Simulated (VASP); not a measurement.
# LaS (P1) in VASP: single point with r2SCAN

Aim: the single point of LaS with r2SCAN.

Program: VASP 6.6.1. These are calculated values, not measurements. Logs are shortened: lines on timing, memory, paths and dates and some standing lists are left out, and cuts for length are marked.

**1. The cell of the first run**

The typed cell holds 4 atoms: a = 4.227 Å, b = 4.180 Å, c = 5.782 Å, α = 90.70°, β = 90.83°, γ = 89.81°.

**2. Single point, r2SCAN**

File POSCAR:

```
LaS
1.0
   -2.9837390000     -0.0300280000      2.9932930000
    2.9506570000     -0.0253460000      2.9602100000
    0.0046820000      5.7815460000     -0.0553740000
La S
2 2
Direct
    0.9843320000      0.0637320000      0.9333790000
    0.5094320000      0.4068210000      0.5567470000
    0.9886220000      0.0339880000      0.4736910000
    0.5030570000      0.4701010000      0.0021350000
```

File INCAR.step1:

```
PREC = Accurate
ENCUT = 520
ISMEAR = -1
SIGMA = 0.1
LREAL = False
LASPH = True
NELM = 100
NBANDS = 25
GGA = PE
ALGO = Normal
EDIFF = 1E-4
LWAVE = True
LCHARG = False
```

File INCAR.step2:

```
PREC = Accurate
ENCUT = 520
EDIFF = 1E-7
ISMEAR = -1
SIGMA = 0.1
LREAL = False
LASPH = True
NELM = 100
ALGO = Normal
ISIF = 2
LWAVE = False
LCHARG = False
METAGGA = R2SCAN
LMIXTAU = True
NBANDS = 25
ISTART = 1
```

File KPOINTS:

```
Automatic mesh
0
Gamma
  4 4 3
  0.5 0.5 0.5
```

Potentials or basis: VASP PAW PBE potentials, release 64 (La, S).

Command:

```console
$ cat potpaw_PBE.64/La/POTCAR potpaw_PBE.64/S/POTCAR > POTCAR
$ cp INCAR.step1 INCAR
$ mpirun -np 1 vasp_std > vasp.out
$ cp INCAR.step2 INCAR
$ mpirun -np 1 vasp_std > vasp.out
```

OUTCAR:

```text
PREC = Accurate
   ENCUT = 520
   EDIFF = 1E-7
   ISMEAR = -1
   LREAL = False
   LASPH = True
   NELM = 100
   ISIF = 2
   METAGGA = R2SCAN
   ISTART = 1

 ion  position               nearest neighbor table
   1  0.984  0.064  0.933-   3 2.66   4 2.68   4 2.80   3 3.13   2 3.28   2 3.46
   2  0.509  0.407  0.557-   4 2.59   3 2.60   3 2.73   4 3.22   1 3.28   1 3.46
   3  0.989  0.034  0.474-   2 2.60   1 2.66   2 2.73   1 3.13
   4  0.503  0.470  0.002-   2 2.59   1 2.68   1 2.80   2 3.22

  LATTYP: Found a triclinic cell.
 ALAT       =     4.2265119289
 B/A-ratio  =     1.4041105672
 C/A-ratio  =     1.3679869276
 COS(alpha) =     0.0016520690
 COS(beta)  =     0.0144588188
 COS(gamma) =     0.7099003051

  Lattice vectors:

 A1 = (  -2.9837390000,  -0.0300280000,   2.9932930000)
 A2 = (  -5.9343960000,  -0.0046820000,   0.0330830000)
 A3 = (  -0.0046820000,  -5.7815460000,   0.0553740000)

Analysis of symmetry for initial positions (statically):
=====================================================================
 Subroutine PRICEL returns:
 Original cell was already a primitive cell.

 Routine SETGRP: Setting up the symmetry group for a
 triclinic supercell.

 Subroutine GETGRP returns: Found  1 space group operations
 (whereof  1 operations were pure point group operations)
 out of a pool of  2 trial point group operations.

The static configuration has the point symmetry C_1 .

Analysis of symmetry for dynamics (positions and initial velocities):
=====================================================================
 Subroutine PRICEL returns:
 Original cell was already a primitive cell.

 Routine SETGRP: Setting up the symmetry group for a
 triclinic supercell.

 Subroutine GETGRP returns: Found  1 space group operations
 (whereof  1 operations were pure point group operations)
 out of a pool of  2 trial point group operations.

The dynamic configuration has the point symmetry C_1 .

 Subroutine INISYM returns: Found  1 space group operations
 (whereof  1 operations are pure point group operations),
 and found     1 'primitive' translations

----------------------------------------------------------------------------------------

                                     Primitive cell

  volume of cell :     102.1200

  direct lattice vectors                    reciprocal lattice vectors
    -2.983739000 -0.030028000  2.993293000    -0.167579228  0.001735697  0.167053289
     2.950657000 -0.025346000  2.960210000     0.169449691  0.001480680  0.168923695
     0.004682000  5.781546000 -0.055374000    -0.000127509  0.172979623  0.001608189

  length of vectors
     4.226511929  4.179696448  5.781813068     0.236627580  0.239270987  0.172987146

  position of ions in fractional coordinates (direct lattice)
     0.984332000  0.063732000  0.933379000
     0.509432000  0.406821000  0.556747000
     0.988622000  0.033988000  0.473691000
     0.503057000  0.470101000  0.002135000

  ion indices of the primitive-cell ions
   primitive index   ion index
                 1           1
                 2           2
                 3           3
                 4           4

----------------------------------------------------------------------------------------

 KPOINTS: Automatic mesh

Automatic generation of k-mesh.
 Grid dimensions read from file:
 generate k-points for:    4    4    3

 Generating k-lattice:

  Cartesian coordinates                     Fractional coordinates (reciprocal lattice)
    -0.041894807  0.000433924  0.041763322     0.250000000  0.000000000 -0.000000000
     0.042362423  0.000370170  0.042230924     0.000000000  0.250000000  0.000000000
    -0.000042503  0.057659874  0.000536063    -0.000000000  0.000000000  0.333333333

  Length of vectors
     0.059156895  0.059817747  0.057662382

  Shift w.r.t. Gamma in fractional coordinates (k-lattice)
     0.500000000  0.500000000  0.500000000

 Subroutine IBZKPT returns following result:
 ===========================================

 Found     24 irreducible k-points:

 Following reciprocal coordinates:
            Coordinates               Weight
  0.125000  0.125000  0.166667      2.000000
  0.375000  0.125000  0.166667      2.000000
 -0.375000  0.125000  0.166667      2.000000
 -0.125000  0.125000  0.166667      2.000000
  0.125000  0.375000  0.166667      2.000000
  0.375000  0.375000  0.166667      2.000000
[... 16 lines left out ...]
 -0.375000  0.375000  0.500000      2.000000
 -0.125000  0.375000  0.500000      2.000000
   k-points           NKPTS =     24   k-points in BZ     NKDIM =     24   number of bands    NBANDS=     25
   number of dos      NEDOS =    301   number of ions     NIONS =      4
   total plane-waves  NPLWV =  49152
   dimension x,y,z NGX =    32 NGY =   32 NGZ =   48
   dimension x,y,z NGXF=    64 NGYF=   64 NGZF=   96
   ions per type =               2   2
   NGX,Y,Z   is equivalent  to a cutoff of  12.59, 12.73, 13.80 a.u.
   NGXF,Y,Z  is equivalent  to a cutoff of  25.17, 25.46, 27.60 a.u.
 SYSTEM =  unknown system
   PREC   = accura    normal or accurate (medium, high low for compatibility)
   ISTART =      1    job   : 0-new  1-cont  2-samecut
   ICHARG =      0    charge: 1-file 2-atom 10-const
   ISPIN  =      1    spin polarized calculation?
   LNONCOLLINEAR =      F non collinear calculations
   LSORBIT =      F    spin-orbit coupling
   LASPH  =      T    aspherical Exc in radial PAW
   ENCUT  =  520.0 eV  38.22 Ry    6.18 a.u.   7.86  7.77 10.75*2*pi/ulx,y,z
   NELM   =    100;   NELMIN=  2; NELMDL=  0     # of ELM steps
   EDIFF  = 0.1E-06   stopping-criterion for ELM
   LREAL  =      F    real-space projection
   EDIFFG = 0.1E-05   stopping-criterion for IOM
   NSW    =      0    number of steps for IOM
   IBRION =     -1    ionic relax: 0-MD 1-quasi-New 2-CG
   NFREE  =      0    steps in history (QN), initial steepest desc. (CG)
   ISIF   =      2    stress and relaxation
   ISYM   =      2    0-nonsym 1-usesym 2-fastsym
   POTIM  = 0.5000    time-step for ionic-motion
   TEBEG  =    0.0;   TEEND  =   0.0 temperature during run
   PSTRESS=    0.0 pullay stress
   NELECT =      34.0000    total number of electrons
   NUPDOWN=      -1.0000    fix difference up-down
   EMIN   =  10.00;   EMAX   =-10.00  energy-range for DOS
   EFERMI =   0.00;   METHOD = LEGACY
   ISMEAR =    -1;   SIGMA  =   0.10  broadening in eV -4-tet -1-fermi 0-gaus
   EFERMI_NEDOS =   21; number of points for ismear=-14 and -15
   IALGO  =     38    algorithm
   IMIX   =      4    mixing-type and parameters
     AMIX     =   0.40;   BMIX     =  1.00
     AMIX_MAG =   1.60;   BMIX_MAG =  1.00
  volume/ion in A,a.u.               =      25.53       172.28
  Fermi-wavevector in a.u.,A,eV,Ry     =   1.134656  2.144189 17.516744  1.287444
  Thomas-Fermi vector in A             =   2.271360
   LORBIT       =      0    0 simple, 1 ext, 2 COOP (PROOUT), +10 PAW based schemes
   METAGGA = R2SCAN    functional components
   LHFCALC =     F    Hartree Fock is set to
   AEXX    =    0.0000 exact exchange contribution
   IVDW    =     0    specifies the selected vdW correction
   LEPSILON=     F    determine dielectric tensor
   LRPA    =     F    only Hartree local field effects (RPA)
 non-spin polarized calculation
  energy-cutoff  :      520.00
  volume of cell :      102.12
 maximum number of plane-waves:      2761
   NGX = 15   NGY = 15   NGZ = 21

 number of electron      34.0000002 magnetization

 Free energy of the ion-electron system (eV)
  ---------------------------------------------------
  ext. energy  EPLUGINS =         0.00000000
  ---------------------------------------------------
  free energy    TOTEN  =       -83.08070693 eV

  energy without entropy =      -83.01683941  energy(sigma->0) =      -83.04877317

 E-fermi :   8.5688     XC(G=0): -10.4046

 val. band max:        8.5274691040   @ k =   0.3750   0.1250   0.5000
 cond. band min:       8.5924403913   @ k =   0.1250   0.1250   0.1667
 fundamental gap:      0.0649712873
 Fermi energy:         8.5687948655

 k-point     1 :       0.1250    0.1250    0.1667
  band No.  band energies     occupation
      1     -25.5688      2.00000
      2     -25.2795      2.00000
      3      -9.8061      2.00000
      4      -9.6916      2.00000
      5      -9.1388      2.00000
      6      -8.8481      2.00000
[... 17 lines left out ...]
     24      10.9051      0.00000
     25      10.9380      0.00000

 k-point     2 :       0.3750    0.1250    0.1667
  band No.  band energies     occupation
      1     -25.4865      2.00000
      2     -25.3271      2.00000
      3     -10.1470      2.00000
      4     -10.0681      2.00000
      5      -8.9735      2.00000
      6      -8.8248      2.00000
[... 17 lines left out ...]
     24      10.9431      0.00000
     25      10.9951      0.00000

 k-point     3 :      -0.3750    0.1250    0.1667
  band No.  band energies     occupation
      1     -25.4867      2.00000
      2     -25.3268      2.00000
      3     -10.1769      2.00000
      4     -10.0546      2.00000
      5      -8.9621      2.00000
      6      -8.8569      2.00000
[... 17 lines left out ...]
     24      10.9193      0.00000
     25      11.0050      0.00000

 k-point     4 :      -0.1250    0.1250    0.1667
  band No.  band energies     occupation
      1     -25.5690      2.00000
      2     -25.2793      2.00000
      3      -9.8803      2.00000
      4      -9.6177      2.00000
      5      -9.1460      2.00000
      6      -8.8967      2.00000
[... 17 lines left out ...]
     24      10.8863      0.00000
     25      10.9225      0.00000
[... 477 lines left out ...]
 k-point    22 :       0.3750    0.3750    0.5000
  band No.  band energies     occupation
      1     -25.4602      2.00000
      2     -25.3208      2.00000
      3     -10.1852      2.00000
      4     -10.0571      2.00000
      5      -9.3192      2.00000
      6      -8.9143      2.00000
[... 17 lines left out ...]
     24      10.9396      0.00000
     25      10.9588      0.00000

 k-point    23 :      -0.3750    0.3750    0.5000
  band No.  band energies     occupation
      1     -25.4593      2.00000
      2     -25.3217      2.00000
      3     -10.2001      2.00000
      4     -10.0643      2.00000
      5      -9.3005      2.00000
      6      -8.9159      2.00000
[... 17 lines left out ...]
     24      10.8713      0.00000
     25      10.9515      0.00000

 k-point    24 :      -0.1250    0.3750    0.5000
  band No.  band energies     occupation
      1     -25.5244      2.00000
      2     -25.2908      2.00000
      3     -10.1076      2.00000
      4     -10.0441      2.00000
      5      -9.1785      2.00000
      6      -8.7215      2.00000
[... 17 lines left out ...]
     24      10.9914      0.00000
     25      11.0027      0.00000

------------------------ aborting loop because EDIFF is reached ----------------------------------------

  FORCE on cell =-STRESS in cart. coord.  units (eV):
  Direction    XX          YY          ZZ          XY          YZ          ZX
  --------------------------------------------------------------------------------------
  -------------------------------------------------------------------------------------
  Total        6.9741788     10.3390460      2.7392062      0.4749121      0.2454515     -2.1727975
  in kB      109.4190535    162.2110163     42.9758622      7.4509747      3.8509302    -34.0893822
  external PRESSURE =     104.8686440 kB  Pullay stress =       0.0000000 kB

 VOLUME and BASIS-vectors are now :
 -----------------------------------------------------------------------------
  energy-cutoff  :      520.00
  volume of cell :      102.12
      direct lattice vectors                 reciprocal lattice vectors
    -2.983739000 -0.030028000  2.993293000    -0.167579228  0.001735697  0.167053289
     2.950657000 -0.025346000  2.960210000     0.169449691  0.001480680  0.168923695
     0.004682000  5.781546000 -0.055374000    -0.000127509  0.172979623  0.001608189

 POSITION                                       TOTAL-FORCE (eV/Angst)
 -----------------------------------------------------------------------------------
     -2.74457      5.36520      3.08337        -2.339095      3.258191     -1.202726
     -0.31702      3.19325      2.69833         2.888566     -3.829030      1.449614
     -2.84729      2.70812      3.03362        -2.185266     -1.553468     -1.014742
     -0.11387     -0.01468      2.89728         1.635796      2.124306      0.767855
 -----------------------------------------------------------------------------------
    total drift:                               -0.003977      0.001285      0.005026

  FREE ENERGIE OF THE ION-ELECTRON SYSTEM (eV)
  ---------------------------------------------------
  free  energy   TOTEN  =       -83.0807069329 eV

  energy  without entropy=      -83.0168394067  energy(sigma->0) =      -83.04877317
```

It took 5 min on 1 thread of Intel Xeon Platinum 8375C at 2.90GHz (Ice Lake), shared host; peak memory 0.25 GiB.

What came out:

```
Free energy            : -83.0807 eV
Pressure               : 10.5 GPa
Largest force          : 5.011 eV/Å
Band gap on the k mesh : zero (band 17 reaches 9.23 eV, above the bottom of band 18 at 8.17 eV)
```

Forces on the atoms (eV/Å):
```
La  -2.339  3.258 -1.203
La   2.889 -3.829  1.450
S   -2.185 -1.553 -1.015
S    1.636  2.124  0.768
```

Caveat: the k points lie up to 0.38 Å⁻¹ apart; the PAW data sets were made with another functional, which shifts forces and pressure a little; spin-orbit coupling is left out, which moves the levels of the heavy elements.
